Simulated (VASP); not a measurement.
## A slab model of Al(100), strained

Aim: model Al(100), strained by a slab and find how far its highest filled level lies below the vacuum.

Calculated with VASP 6.6.1; PBE; plane waves and PAW (Al).

Most raw output is cut from this account.

## Step 1: The structure

The cell holds 8 atoms: 8 Al. Its edges and angles: a = 3.988 Å, b = 3.988 Å, c = 24.150 Å, α = 90.0°, β = 90.0°, γ = 90.0°. Vacuum lies along c.

Structure file:

```xyz
8
Lattice="3.9881 0.0000 0.0000 0.0000 3.9881 0.0000 0.0000 0.0000 24.1503" Properties=species:S:1:pos:R:3
Al    0.0000    1.9940    9.0000
Al    1.9940    0.0000    9.0000
Al    0.0000    0.0000   11.0501
Al    1.9940    1.9940   11.0501
Al    0.0000    1.9940   13.1002
Al    1.9940    0.0000   13.1002
Al    0.0000    0.0000   15.1503
Al    1.9940    1.9940   15.1503
```

## Step 2: Relaxing the slab

All atoms relax at the fixed cell.

INCAR reads:

```
SYSTEM = Al
PREC = Normal
ENCUT = 300
EDIFF = 1E-05
NELM = 120
ISMEAR = -1
SIGMA = 0.1
LREAL = .FALSE.
ALGO = Fast
GGA = PE
NBANDS = 20
LORBIT = 11
LWAVE = .FALSE.
LCHARG = .FALSE.
KPAR = 4
IBRION = 2
NSW = 40
ISIF = 2
EDIFFG = -0.03
POTIM = 0.4
MAXMIX = 40
IDIPOL = 3
LDIPOL = .TRUE.
DIPOL = 0.5 0.5 0.5
```

POSCAR reads:

```
Al
1.0
    3.9880822500      0.0000000000      0.0000000000
    0.0000000000      3.9880822500      0.0000000000
    0.0000000000      0.0000000000     24.1503384518
Al
8
Direct
    0.0000000000      0.5000000000      0.3726655847
    0.5000000000      0.0000000000      0.3726655847
    0.0000000000      0.0000000000      0.4575551949
    0.5000000000      0.5000000000      0.4575551949
    0.0000000000      0.5000000000      0.5424448051
    0.5000000000      0.0000000000      0.5424448051
    0.0000000000      0.0000000000      0.6273344153
    0.5000000000      0.5000000000      0.6273344153
```

KPOINTS reads:

```
Automatic mesh
0
Gamma
8 8 1
0 0 0
```

The projector-augmented-wave data sets are Al (PBE family, release 64).

Launch:

```sh
$ mpirun -np 4 vasp_std
```

It took 11 s on 4 MPI ranks of Intel Xeon 6975P-C (Granite Rapids), shared host; peak memory 0.76 GiB.

The run keeps the 16 symmetry operations of its start, so it cannot find a distortion of lower symmetry.

Relaxation path:

```tsv
step	energy less that of the first step (eV)	largest force (eV/Å)
1	0.0000	0.0702
2	-0.0011	0.0441
3	-0.0020	0.0161
```

Final coordinates:

```xyz
8
Lattice="3.9881 0.0000 0.0000 0.0000 3.9881 0.0000 0.0000 0.0000 24.1503" Properties=species:S:1:pos:R:3
Al    0.0000    1.9940    8.9931
Al    1.9940    0.0000    8.9931
Al    0.0000    0.0000   11.0583
Al    1.9940    1.9940   11.0583
Al    0.0000    1.9940   13.0921
Al    1.9940    0.0000   13.0921
Al    0.0000    0.0000   15.1572
Al    1.9940    1.9940   15.1572
```

This step gave:

- electronic cycles: 28
- electrons: 24
- free energy (TOTEN): -28.17 eV
- energy at zero smearing: -28.11 eV
- Fermi energy: -0.0275 eV
- metallic: yes
- dipole moment: 0, 0, 0 e·Å

The run ended after 3 ionic steps, 0.002 eV below its first step, once the forces on the free atoms met EDIFFG = -0.03.

## Step 3: Potential and states of the slab

A static run writes the electrostatic potential without exchange and correlation (LVHAR), which is flat in the vacuum and gives the level to count from. The dipole correction cancels the field that unlike faces would set up across the vacuum.

INCAR reads:

```
SYSTEM = Al
PREC = Normal
ENCUT = 300
EDIFF = 1E-06
NELM = 120
ISMEAR = -1
SIGMA = 0.1
LREAL = .FALSE.
ALGO = Fast
GGA = PE
NBANDS = 32
LORBIT = 11
LWAVE = .FALSE.
LCHARG = .TRUE.
IDIPOL = 3
LDIPOL = .TRUE.
DIPOL = 0.5 0.5 0.5
LVHAR = .TRUE.
LVACPOTAV = .TRUE.
LELF = .TRUE.
NEDOS = 1500
```

POSCAR reads:

```
Al
1.0
    3.9880822500      0.0000000000      0.0000000000
    0.0000000000      3.9880822500      0.0000000000
    0.0000000000      0.0000000000     24.1503384518
Al
8
Direct
    0.0000000000      0.5000000000      0.3723817236
    0.5000000000      0.0000000000      0.3723817236
    0.0000000000      0.0000000000      0.4578931470
    0.5000000000      0.5000000000      0.4578931470
    0.0000000000      0.5000000000      0.5421068530
    0.5000000000      0.0000000000      0.5421068530
    0.0000000000      0.0000000000      0.6276182764
    0.5000000000      0.5000000000      0.6276182764
```

KPOINTS is that of step 2.

KPOINTS_OPT reads:

```
Line mode
14
Line-mode
Reciprocal
  0.50000000   0.50000000   0.00000000 M
  0.00000000   0.00000000   0.00000000 GAMMA

  0.00000000   0.00000000   0.00000000 GAMMA
  0.00000000   0.50000000   0.00000000 X

  0.00000000   0.50000000   0.00000000 X
  0.50000000   0.50000000   0.00000000 M
```

Launch:

```sh
$ mpirun -np 4 vasp_std
```

It took 23 s on 4 MPI ranks; peak memory 0.55 GiB; 88 s of CPU time.

Numbers from this step:

```
electronic cycles                          : 22
Fermi energy                               : -0.0283 eV
DOS at the Fermi level                     : 3.270 states/eV/cell
vacuum levels                              : 4.24, 4.24 eV
work functions of the upper and lower face : 4.268, 4.268 eV
```

Electronic bands along the path, in eV, zero at the Fermi level; # counts the bands kept:

```tsv
point	#8	#9	#10	#11	#12	#13	#14	#15
M	-4.77	-2.77	-2.77	-2.77	-2.77	-0.02	-0.02	-0.02
0.46 of the way	-3.16	-1.84	-1.84	-1.10	-0.89	0.22	0.89	0.89
Γ	-1.05	-1.05	-0.89	-0.89	0.53	0.53	0.87	0.87
0.54 of the way	-1.70	-1.51	-0.43	-0.28	0.33	1.13	1.48	1.87
X	-2.22	-0.19	-0.19	0.02	0.02	1.08	1.08	1.35
0.46 of the way	-3.09	-1.77	-1.77	-1.75	-1.75	0.24	0.24	0.47
M	-4.77	-2.77	-2.77	-2.77	-2.77	-0.02	-0.02	-0.02
```

The density of states has structure finer than the step of the table below, so its rows give means over 0.5 eV, whole bins alone (the curve runs from -11.7 to 7.91 eV). Peaks (eV: height): total -2.10: 4.68, -0.39: 4.52, 1.01: 5.44, 2.40: 5.45, 4.73: 6.39, 5.66: 7.31, 6.75: 6.93; Al s -6.98: 0.577, -5.74: 0.520, -4.35: 0.424, -3.65: 0.643, -2.10: 0.502, -0.86: 0.422, 1.01: 0.427; Al p -2.10: 0.668, -0.39: 0.710, 1.01: 0.860, 2.40: 0.833, 4.26: 0.897, 5.66: 0.972, 6.75: 1.02.

Means over bins of 0.077 eV. The density of states by energy, zero at the Fermi level; means over each step; values in states/eV/cell:

```tsv
energy (eV)	total	Al s	Al p
-11.0	0.0587	0.0156	3.9e-4
-10.5	0.514	0.134	0.00628
-10.0	0.710	0.180	0.0144
-9.5	0.849	0.205	0.0264
-9.0	1.26	0.298	0.0452
-8.5	1.32	0.299	0.0597
-8.0	1.63	0.355	0.0880
-7.5	1.05	0.221	0.0642
-7.0	2.42	0.488	0.167
-6.5	1.92	0.379	0.140
-6.0	1.96	0.361	0.165
-5.5	2.35	0.410	0.219
-5.0	2.14	0.357	0.214
-4.5	2.25	0.377	0.219
-4.0	2.55	0.399	0.265
-3.5	3.60	0.518	0.418
-3.0	2.29	0.333	0.259
-2.5	2.86	0.324	0.401
-2.0	4.19	0.453	0.600
-1.5	2.95	0.297	0.434
-1.0	3.60	0.322	0.543
-0.5	3.84	0.322	0.590
0.0	3.29	0.242	0.530
0.5	3.06	0.292	0.439
1.0	4.78	0.374	0.750
1.5	3.49	0.277	0.487
2.0	3.49	0.274	0.474
2.5	5.09	0.372	0.764
3.0	4.04	0.320	0.567
3.5	4.64	0.296	0.660
4.0	5.67	0.371	0.817
4.5	6.15	0.317	0.809
5.0	5.57	0.249	0.596
5.5	6.30	0.316	0.838
6.0	6.01	0.257	0.745
6.5	5.70	0.206	0.821
7.0	6.10	0.221	0.858
7.5	3.74	0.158	0.635
```

The planar average of the electrostatic potential oscillates, so the rows of the table below give means over windows of 1 Å about each position, cut where the curve ends. Its maxima inside the range that stand out by 2 % of the span (Å: eV): 10.1: -1.81, 12.1: -1.96, 14.1: -1.81. Its minima: 8.9: -15.5, 11.1: -15.8, 13.1: -15.8, 15.2: -15.5.

Zero at the Fermi level. The planar average of the electrostatic potential by height; means over each step:

```tsv
height (Å)	planar average of the electrostatic potential (eV)
0	4.27
1	4.27
2	4.27
3	4.27
4	4.27
5	4.27
6	4.24
7	3.84
8	-0.360
9	-12.5
10	-3.39
11	-12.6
12	-3.78
13	-12.4
14	-3.75
15	-11.9
16	-2.20
17	3.64
18	4.22
19	4.27
20	4.27
21	4.27
22	4.27
23	4.27
24	4.27
```

Density of states in the PAW spheres, an atom over height of the layer and energy from the Fermi level.

Ten even steps from '_' (0.036 states/eV) to '@' (0.141 states/eV), each cell a mean:
```
++----++
##----##
%%####%%
%%****%%
++----++
**++++**
@@%%%%@@
##****##
--::::--
========
########
++====++
==----==
--------
::----::
--------
==----==
..____..
--------
--++++--
________
__....__
```
Columns: height of the layer (Å) from 9 to 15.2; rows upwards: energy from the Fermi level (eV) from -7.9 to 0.5.

Electrostatic potential energy in the ca plane at fractional y = 0.000, with atoms of Al within 0.2 Å of it. With pseudopotentials it is smooth inside the atoms' cores, unlike the true potential.

Values in eV, 6 rows by 16 columns, each cell a mean:
```
  4   4   4   4   2   1 -23 -42  -2   1 -17 -47  -2   4   4   4
  4   4   4   3  -6 -10  -3  -4  -6 -12  -3  -4   2   4   4   4
  4   4   4   2 -36 -50  -1   1 -28 -56  -2   2   4   4   4   4
  4   4   4   2 -27 -39  -1   1 -21 -44  -2   2   3   4   4   4
  4   4   4   3  -2  -4  -6 -11  -3  -4  -5 -12   1   4   4   4
  4   4   4   4   3   1 -30 -54  -2   1 -24 -60  -4   4   4   4
```
Columns run along c (16.0 Å, from fractional 0.17 to 0.83 of the cell; values clipped at the 3rd and 97th percentile), rows up along a (4.0 Å). Atoms in or near the plane, at fractional coordinates: Al at (0.37, 0.50), Al at (0.46, 0.00), Al at (0.54, 0.50), Al at (0.63, 0.00).

ELF in the ca plane at fractional y = 0.000, with atoms of Al within 0.2 Å of it. It is the smooth field of the valence electrons, not physical close to the nuclei.

Ten even steps from '0' (0.00) to '9' (0.79), each cell a mean:
```
00000000012333346520256433455213799631000000
00000000124666566754577655667657997521000000
00000001257987677766677765776677875310000000
00000001479974356544467522565444432100000000
00000002589950025432356300255322221000000000
00000002579962135533456411365433322100000000
00000001368986567655567644676566654210000000
00000000236777667765677666677668986420000000
00000000113444456642366544566435898631000000
00000000011222345410146432354102799731000000
```
Columns run along c (16.0 Å, from fractional 0.17 to 0.83 of the cell), rows up along a (4.0 Å). Atoms in or near the plane, at fractional coordinates: Al at (0.37, 0.50), Al at (0.46, 0.00), Al at (0.54, 0.50), Al at (0.63, 0.00).

Valence density in the ca plane at fractional y = 0.000, with atoms of Al within 0.2 Å of it. It is the smooth field of the valence electrons, not physical close to the nuclei.

Ten even steps from '0' (0.00 e/Å³) to '9' (0.21 e/Å³), each cell a mean:
```
00000000001234568962489766678732674200000000
00000000012356788998899887889988863100000000
00000000012579999998999999999988742100000000
00000000013676689876789965798765431000000000
00000000014751158765679720488654321000000000
00000000014763368766679842588655421000000000
00000000013688899887889988999877532100000000
00000000012468899999999998999999853100000000
00000000001345678975699876789865764100000000
00000000001234568840279765678611574200000000
```
Columns run along c (16.0 Å, from fractional 0.17 to 0.83 of the cell), rows up along a (4.0 Å). Atoms in or near the plane, at fractional coordinates: Al at (0.37, 0.50), Al at (0.46, 0.00), Al at (0.54, 0.50), Al at (0.63, 0.00).

The map of layer states is cut here 0.5 eV above the Fermi level, so it leaves out the states above that.

The vacuum level lies 4.27 eV above the Fermi level at the upper face; both faces agree, as the slab has next to no dipole.

The program found no field-free point at its default tolerance, but its printed level agrees with the flat part of the planar average.

On this mesh the fine structure of the density of states is sampling noise, and high empty states may be cut by the number of bands.

## Step 4: The slab in a field, field -0.1

A field across the slab, with the atoms held, gives the electronic response: the dipole changes linearly with the field, and the energy has a linear term from the slab's own dipole and a quadratic one from its polarisability.

INCAR reads:

```
SYSTEM = Al
PREC = Normal
ENCUT = 300
EDIFF = 1E-06
NELM = 120
ISMEAR = -1
SIGMA = 0.1
LREAL = .FALSE.
ALGO = Fast
GGA = PE
NBANDS = 20
LORBIT = 11
LWAVE = .FALSE.
LCHARG = .FALSE.
KPAR = 4
IDIPOL = 3
LDIPOL = .TRUE.
DIPOL = 0.5 0.5 0.5
EFIELD = -0.1
LVHAR = .TRUE.
```

POSCAR is that of step 3.

KPOINTS is that of step 3.

Launch:

```sh
$ mpirun -np 4 vasp_std
```

Wall time 8.8 s (4 MPI ranks); peak memory 0.75 GiB.

Numbers from this step:

* electronic cycles: 24
* energy at zero smearing: -28.12 eV
* Fermi energy: -0.0289 eV
* dipole moment: 0, 0, -0.08343 e·Å

The planar average of the electrostatic potential oscillates, so the rows of the table below give means over windows of 1 Å about each position, cut where the curve ends. Its maxima inside the range that stand out by 2 % of the span (Å: eV): 6.1: 4.11, 10.1: -1.81, 12.1: -1.96, 14.1: -1.81, 23.7: 4.96. Its minima: 0.4: 3.58, 8.9: -15.5, 11.1: -15.8, 13.1: -15.8, 15.2: -15.5.

Zero at the Fermi level. Table of planar average of the electrostatic potential by height; means over each step:

```tsv
height (Å)	planar average of the electrostatic potential (eV)
0	3.80
1	3.64
2	3.74
3	3.84
4	3.94
5	4.03
6	4.10
7	3.79
8	-0.363
9	-12.5
10	-3.39
11	-12.6
12	-3.78
13	-12.4
14	-3.75
15	-11.9
16	-2.20
17	3.68
18	4.34
19	4.48
20	4.59
21	4.69
22	4.79
23	4.89
24	4.86
```

VASP counts the dipole in electrons times Å, so a positive number points the physical dipole along −c. A positive EFIELD is likewise a physical field along −c.

Energy at zero smearing: -28.11547 eV.

## Step 5: The slab in a field, field 0.1

INCAR, as its differences from that of step 4:

```diff
@@ -18,3 +18,3 @@
 DIPOL = 0.5 0.5 0.5
-EFIELD = -0.1
+EFIELD = 0.1
 LVHAR = .TRUE.
```

POSCAR is that of step 4.

KPOINTS is that of step 4.

Launch:

```sh
$ mpirun -np 4 vasp_std
```

The job ended after 10 s (4 MPI ranks; peak memory 0.74 GiB).

This step gave:

```yaml
dipole_moment: 0, 0, 0.08343 e·Å
```

Zero at the Fermi level. The planar average of the electrostatic potential by height:

```tsv
height (Å)	planar average of the electrostatic potential (eV)
0.0	4.27
0.5	4.95
1.0	4.90
1.5	4.85
2.0	4.80
2.5	4.75
3.0	4.70
3.5	4.65
4.0	4.60
4.5	4.55
5.0	4.50
5.5	4.45
6.0	4.38
6.5	4.27
7.0	3.98
7.5	3.12
8.0	0.446
8.5	-7.39
9.0	-15.5
9.5	-7.39
10.0	-1.83
10.5	-6.36
11.0	-15.5
11.5	-8.98
12.0	-2.06
12.5	-5.72
13.0	-15.3
13.5	-9.78
14.0	-2.02
14.5	-4.47
15.0	-14.5
15.5	-11.0
16.0	-0.942
16.5	2.56
17.0	3.75
17.5	4.06
18.0	4.11
18.5	4.09
19.0	4.05
19.5	4.00
20.0	3.95
20.5	3.90
21.0	3.85
21.5	3.80
22.0	3.75
22.5	3.70
23.0	3.65
23.5	3.60
24.0	3.92
```

Energy at zero smearing: -28.11547 eV.

## Step 6: Putting the energies together

This step: slab, PBE; plane waves and PAW (VASP 6.6.1).

This step runs nothing: it gathers the runs above.

Numbers from this step:

```yaml
polarisability_per_area_of_the_slab_or_monolayer: 0.7553 Å
```

VASP counts both for electrons: a positive EFIELD is a field along -c, and a positive dipole, in electrons times A, points along -c. Field, by row:

```tsv
EFIELD (eV/Å)	dipole along z (e Å)	energy change (eV)
-0.1	-0.08343	-0.004171
0	0	0
0.1	0.08343	-0.004171
```

The polarisability is the slope of the dipole against the field, as a volume for each unit of area.

## Step 7: What came out

```
work function of the clean slab                  : 4.27 eV
polarisability per area of the slab or monolayer : 0.755 Å
```

What this shows: The work function is 4.27 eV at both faces. The atom that ends on top (Al) moved outwards by 0.01 Å, counted from the mean of all atoms. The cell in the plane was kept as given and was not relaxed here.

[Lines on the potential files, build, host, timing and source positions are cut from VASP's logs without a mark.]

[Logs are printed without paths, hosts, clocks, repeated set-up lines and the standing remarks that a program may print on its own settings, such as how far it seeks lower states.]

[Hosts, paths, dates, database ids (printed as entryN), source tags and the programs' standing remarks are cut or masked in the printed files.]

[Runs that stopped without an error message from VASP are left out.]

[In band tables of VASP the shares of atoms and orbitals are scaled to a sum of 1 inside the atoms' spheres.]
